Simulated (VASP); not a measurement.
# NaB (P1) in VASP: single point with r2SCAN

Aim: the single point of NaB with r2SCAN.

All numbers are computed with VASP 6.6.1; they aren't measurements. Logs are shortened: lines on timing, memory, paths and dates and some standing lists are left out, and cuts for length are marked.

**1. The structure**

The typed cell holds 8 atoms: a = 4.453 Å, b = 4.446 Å, c = 5.350 Å, α = 88.78°, β = 66.64°, γ = 84.98°.

The cell was built by a generator and needn't be a form met in nature.

**2. Single point, r2SCAN**

POSCAR

```
NaB
1.0
    4.4483270000      0.1954517400      0.0086123600
    0.1945999000      4.4414519300     -0.0323514600
    2.1118870300      0.0571252200      4.9155578700
Na B
4 4
Direct
    0.2101300000      0.8474180000      0.1051890000
    0.3074880000      0.3610670000      0.4016080000
    0.8168120000      0.1421980000      0.9058400000
    0.7203850000      0.6684300000      0.5897400000
    0.1986200000      0.8419410000      0.6089430000
    0.2940730000      0.3559730000      0.8985570000
    0.7856250000      0.1290380000      0.4092000000
    0.7165750000      0.6456270000      0.1156400000
```

INCAR.step1

```
PREC = Accurate ; ENCUT = 520
ISMEAR = -1 ; SIGMA = 0.1
LREAL = False ; LASPH = True
NELM = 100 ; NBANDS = 30
GGA = PE ; ALGO = Normal
EDIFF = 1E-4 ; LWAVE = True
LCHARG = False
```

INCAR.step2

```
PREC = Accurate ; ENCUT = 520
EDIFF = 1E-7 ; ISMEAR = -1
SIGMA = 0.1 ; LREAL = False
LASPH = True ; NELM = 100
ALGO = Normal ; ISIF = 2
LWAVE = False ; LCHARG = False
METAGGA = R2SCAN ; LMIXTAU = True
NBANDS = 30 ; ISTART = 1
```

KPOINTS

```
Automatic mesh
0
Gamma
  5 4 4
  0.5 0 0
```

Potentials or basis: VASP PAW PBE potentials, release 64 (Na_pv, B).

Command:

```
$ cat potpaw_PBE.64/Na_pv/POTCAR potpaw_PBE.64/B/POTCAR > POTCAR
$ cp INCAR.step1 INCAR
$ mpirun -np 1 vasp_std > vasp.out
$ cp INCAR.step2 INCAR
$ mpirun -np 1 vasp_std > vasp.out
```

OUTCAR:

```text
PREC = Accurate
   ENCUT = 520
   EDIFF = 1E-7
   ISMEAR = -1
   LREAL = False
   LASPH = True
   NELM = 100
   ISIF = 2
   METAGGA = R2SCAN
   ISTART = 1

 ion  position               nearest neighbor table
   1  0.210  0.847  0.105-   7 2.24   8 2.37   6 2.40   8 2.43   3 2.63   2 2.76
   2  0.307  0.361  0.402-   7 2.30   8 2.32   5 2.35   4 2.66   1 2.76
   3  0.817  0.142  0.906-   5 2.18   6 2.39   8 2.45   8 2.45   6 2.45   1 2.63
   4  0.720  0.668  0.590-   7 2.24   5 2.35   5 2.37   6 2.48   2 2.66
   5  0.199  0.842  0.609-   3 2.18   4 2.35   2 2.35   4 2.37
   6  0.294  0.356  0.899-   3 2.39   1 2.40   3 2.45   4 2.48
   7  0.786  0.129  0.409-   4 2.24   1 2.24   2 2.30
   8  0.717  0.646  0.116-   2 2.32   1 2.37   1 2.43   3 2.45   3 2.45

  LATTYP: Found a triclinic cell.
 ALAT       =    10.1836481889
 B/A-ratio  =     0.5901968306
 C/A-ratio  =     1.5899436362
 COS(alpha) =     0.0008948515
 COS(beta)  =     0.6675689390
 COS(gamma) =     0.7387044396

  Lattice vectors:

 A1 = (   1.9472401700,  -8.7445773400,  -4.8422425900)
 A2 = (   4.2537271000,  -4.2460001900,   0.0409638200)
 A3 = (  -9.0613008600,  -9.1926060400,  -9.7750251800)

Analysis of symmetry for initial positions (statically):
=====================================================================
 Subroutine PRICEL returns:
 Original cell was already a primitive cell.

 Routine SETGRP: Setting up the symmetry group for a
 triclinic supercell.

 Subroutine GETGRP returns: Found  1 space group operations
 (whereof  1 operations were pure point group operations)
 out of a pool of  2 trial point group operations.

The static configuration has the point symmetry C_1 .

Analysis of symmetry for dynamics (positions and initial velocities):
=====================================================================
 Subroutine PRICEL returns:
 Original cell was already a primitive cell.

 Routine SETGRP: Setting up the symmetry group for a
 triclinic supercell.

 Subroutine GETGRP returns: Found  1 space group operations
 (whereof  1 operations were pure point group operations)
 out of a pool of  2 trial point group operations.

The dynamic configuration has the point symmetry C_1 .

 Subroutine INISYM returns: Found  1 space group operations
 (whereof  1 operations are pure point group operations),
 and found     1 'primitive' translations

----------------------------------------------------------------------------------------

                                     Primitive cell

  volume of cell :      96.8440

  direct lattice vectors                    reciprocal lattice vectors
     4.448327000  0.195451740  0.008612360     0.225455909 -0.010582888 -0.096740364
     0.194599900  4.441451930 -0.032351460    -0.009915554  0.225597976  0.001638308
     2.111887030  0.057125220  4.915557870    -0.000460271  0.001503302  0.203615986

  length of vectors
     4.452627163  4.445830742  5.350330765     0.245562747  0.225821720  0.203622056

  position of ions in fractional coordinates (direct lattice)
     0.210130000  0.847418000  0.105189000
     0.307488000  0.361067000  0.401608000
     0.816812000  0.142198000  0.905840000
     0.720385000  0.668430000  0.589740000
     0.198620000  0.841941000  0.608943000
     0.294073000  0.355973000  0.898557000
     0.785625000  0.129038000  0.409200000
     0.716575000  0.645627000  0.115640000

  ion indices of the primitive-cell ions
   primitive index   ion index
                 1           1
                 2           2
                 3           3
                 4           4
                 5           5
                 6           6
                 7           7
                 8           8

----------------------------------------------------------------------------------------

 KPOINTS: Automatic mesh

Automatic generation of k-mesh.
 Grid dimensions read from file:
 generate k-points for:    5    4    4

 Generating k-lattice:

  Cartesian coordinates                     Fractional coordinates (reciprocal lattice)
     0.045091182 -0.002116578 -0.019348073     0.200000000 -0.000000000 -0.000000000
    -0.002478889  0.056399494  0.000409577     0.000000000  0.250000000 -0.000000000
    -0.000115068  0.000375825  0.050903997     0.000000000  0.000000000  0.250000000

  Length of vectors
     0.049112549  0.056455430  0.050905514

  Shift w.r.t. Gamma in fractional coordinates (k-lattice)
     0.500000000  0.000000000  0.000000000

 Subroutine IBZKPT returns following result:
 ===========================================

 Found     42 irreducible k-points:

 Following reciprocal coordinates:
            Coordinates               Weight
  0.100000  0.000000  0.000000      2.000000
  0.300000  0.000000  0.000000      2.000000
  0.500000  0.000000  0.000000      1.000000
  0.100000  0.250000  0.000000      2.000000
  0.300000  0.250000  0.000000      2.000000
  0.500000  0.250000  0.000000      2.000000
[... 16 lines left out ...]
  0.300000  0.500000  0.250000      2.000000
  0.500000  0.500000  0.250000      2.000000
 [... further k-points ...]
   k-points           NKPTS =     42   k-points in BZ     NKDIM =     42   number of bands    NBANDS=     30
   number of dos      NEDOS =    301   number of ions     NIONS =      8
   total plane-waves  NPLWV =  51840
   dimension x,y,z NGX =    36 NGY =   36 NGZ =   40
   dimension x,y,z NGXF=    72 NGYF=   72 NGZF=   80
   ions per type =               4   4
   NGX,Y,Z   is equivalent  to a cutoff of  13.44, 13.46, 12.43 a.u.
   NGXF,Y,Z  is equivalent  to a cutoff of  26.88, 26.92, 24.86 a.u.
 SYSTEM =  unknown system
   PREC   = accura    normal or accurate (medium, high low for compatibility)
   ISTART =      1    job   : 0-new  1-cont  2-samecut
   ICHARG =      0    charge: 1-file 2-atom 10-const
   ISPIN  =      1    spin polarized calculation?
   LNONCOLLINEAR =      F non collinear calculations
   LSORBIT =      F    spin-orbit coupling
   LASPH  =      T    aspherical Exc in radial PAW
   ENCUT  =  520.0 eV  38.22 Ry    6.18 a.u.   8.28  8.27  9.95*2*pi/ulx,y,z
   NELM   =    100;   NELMIN=  2; NELMDL=  0     # of ELM steps
   EDIFF  = 0.1E-06   stopping-criterion for ELM
   LREAL  =      F    real-space projection
   EDIFFG = 0.1E-05   stopping-criterion for IOM
   NSW    =      0    number of steps for IOM
   IBRION =     -1    ionic relax: 0-MD 1-quasi-New 2-CG
   NFREE  =      0    steps in history (QN), initial steepest desc. (CG)
   ISIF   =      2    stress and relaxation
   ISYM   =      2    0-nonsym 1-usesym 2-fastsym
   POTIM  = 0.5000    time-step for ionic-motion
   TEBEG  =    0.0;   TEEND  =   0.0 temperature during run
   PSTRESS=    0.0 pullay stress
   NELECT =      40.0000    total number of electrons
   NUPDOWN=      -1.0000    fix difference up-down
   EMIN   =  10.00;   EMAX   =-10.00  energy-range for DOS
   EFERMI =   0.00;   METHOD = LEGACY
   ISMEAR =    -1;   SIGMA  =   0.10  broadening in eV -4-tet -1-fermi 0-gaus
   EFERMI_NEDOS =   21; number of points for ismear=-14 and -15
   IALGO  =     38    algorithm
   IMIX   =      4    mixing-type and parameters
     AMIX     =   0.40;   BMIX     =  1.00
     AMIX_MAG =   1.60;   BMIX_MAG =  1.00
  volume/ion in A,a.u.               =      12.11        81.69
  Fermi-wavevector in a.u.,A,eV,Ry     =   1.219188  2.303930 20.223949  1.486418
  Thomas-Fermi vector in A             =   2.354448
   LORBIT       =      0    0 simple, 1 ext, 2 COOP (PROOUT), +10 PAW based schemes
   METAGGA = R2SCAN    functional components
   LHFCALC =     F    Hartree Fock is set to
   AEXX    =    0.0000 exact exchange contribution
   IVDW    =     0    specifies the selected vdW correction
   LEPSILON=     F    determine dielectric tensor
   LRPA    =     F    only Hartree local field effects (RPA)
 non-spin polarized calculation
  energy-cutoff  :      520.00
  volume of cell :       96.84
 maximum number of plane-waves:      2625
 NGX is ok and might be reduce to    36
   NGX = 17   NGY = 17   NGZ = 19

 number of electron      40.0000010 magnetization

 Free energy of the ion-electron system (eV)
  ---------------------------------------------------
  ext. energy  EPLUGINS =         0.00000000
  ---------------------------------------------------
  free energy    TOTEN  =       -28.82239904 eV

  energy without entropy =      -28.72848990  energy(sigma->0) =      -28.77544447

 E-fermi :   3.5817     XC(G=0): -10.7670

 val. band max:        3.5801565943   @ k =   0.5000   0.2500   0.0000
 cond. band min:       3.5879651644   @ k =   0.3000   0.5000   0.2500
 fundamental gap:      0.0078085702
 Fermi energy:         3.5816666017

 k-point     1 :       0.1000    0.0000    0.0000
  band No.  band energies     occupation
      1     -21.1905      2.00000
      2     -21.0966      2.00000
      3     -21.0830      2.00000
      4     -21.0364      2.00000
      5     -21.0025      2.00000
      6     -20.9540      2.00000
[... 22 lines left out ...]
     29      10.8834      0.00000
     30      11.1426      0.00000

 k-point     2 :       0.3000    0.0000    0.0000
  band No.  band energies     occupation
      1     -21.1834      2.00000
      2     -21.0875      2.00000
      3     -21.0742      2.00000
      4     -21.0254      2.00000
      5     -20.9931      2.00000
      6     -20.9646      2.00000
[... 22 lines left out ...]
     29      10.8380      0.00000
     30      11.2494      0.00000

 k-point     3 :       0.5000    0.0000    0.0000
  band No.  band energies     occupation
      1     -21.1729      2.00000
      2     -21.0879      2.00000
      3     -21.0587      2.00000
      4     -21.0337      2.00000
      5     -20.9896      2.00000
      6     -20.9689      2.00000
[... 682 lines left out ...]
     29      12.1489      0.00000
     30      12.4356      0.00000

 k-point    24 :       0.5000    0.5000    0.2500
  band No.  band energies     occupation
      1     -21.1959      2.00000
      2     -21.1163      2.00000
      3     -21.0944      2.00000
      4     -21.0680      2.00000
      5     -20.9886      2.00000
      6     -20.9733      2.00000
[... 22 lines left out ...]
     29      11.8204      0.00000
     30      12.4440      0.00000

 [... further k-points ...]

------------------------ aborting loop because EDIFF is reached ----------------------------------------

  FORCE on cell =-STRESS in cart. coord.  units (eV):
  Direction    XX          YY          ZZ          XY          YZ          ZX
  --------------------------------------------------------------------------------------
  -------------------------------------------------------------------------------------
  Total       14.1498797     12.9954417      7.3553586      0.2295264      0.9201156     -3.0368896
  in kB      234.0940692    214.9951728    121.6862516      3.7972598     15.2222923    -50.2419711
  external PRESSURE =     190.2584979 kB  Pullay stress =       0.0000000 kB

 VOLUME and BASIS-vectors are now :
 -----------------------------------------------------------------------------
  energy-cutoff  :      520.00
  volume of cell :       96.84
      direct lattice vectors                 reciprocal lattice vectors
     4.448327000  0.195451740  0.008612360     0.225455909 -0.010582888 -0.096740364
     0.194599900  4.441451930 -0.032351460    -0.009915554  0.225597976  0.001638308
     2.111887030  0.057125220  4.915557870    -0.000460271  0.001503302  0.203615986

 POSITION                                       TOTAL-FORCE (eV/Angst)
 -----------------------------------------------------------------------------------
      1.32178      3.81085      0.49146         0.745630     -0.077904     -0.646777
      2.28622      1.68670      1.96509        -1.169123     -1.133572      0.056153
      5.57415      0.84296      4.45514        -1.132846      0.934417      0.705483
      4.58005      3.14329      2.88348         0.088338     -1.021239      0.716779
      2.33339      3.81305      2.96777         1.084792      0.202535     -0.730655
      3.27506      1.68984      4.40793        -0.672441      0.571120     -0.612881
      4.38401      0.75004      2.01404        -0.241610      0.791330      0.646127
      3.55742      3.01418      0.55372         1.297261     -0.266687     -0.134228
 -----------------------------------------------------------------------------------
    total drift:                               -0.015045      0.039276      0.007808

  FREE ENERGIE OF THE ION-ELECTRON SYSTEM (eV)
  ---------------------------------------------------
  free  energy   TOTEN  =       -28.8223990448 eV

  energy  without entropy=      -28.7284898998  energy(sigma->0) =      -28.77544447
```

Run time: 3.1 min. Hardware: 1 thread of Intel Xeon 6975P-C (Granite Rapids), shared host; peak memory 0.27 GiB.

What came out:

- Free energy: -28.8224 eV
- Pressure: 19.0 GPa
- Largest force: 1.629 eV/Å
- Band gap on the k mesh: none (metal or under the smearing width)

Forces on the atoms (eV/Å):
```
Na   0.746 -0.078 -0.647
Na  -1.169 -1.134  0.056
Na  -1.133  0.934  0.705
Na   0.088 -1.021  0.717
B    1.085  0.203 -0.731
B   -0.672  0.571 -0.613
B   -0.242  0.791  0.646
B    1.297 -0.267 -0.134
```

Stress tensor (GPa, compression positive):
```
23.41  0.38 -5.02
 0.38 21.50  1.52
-5.02  1.52 12.17
```

Caveat: so large a pressure means that the cell lies far from this level's equilibrium, or that cutoff or potentials fall short; the potentials were made for another functional, which shifts forces and pressure.
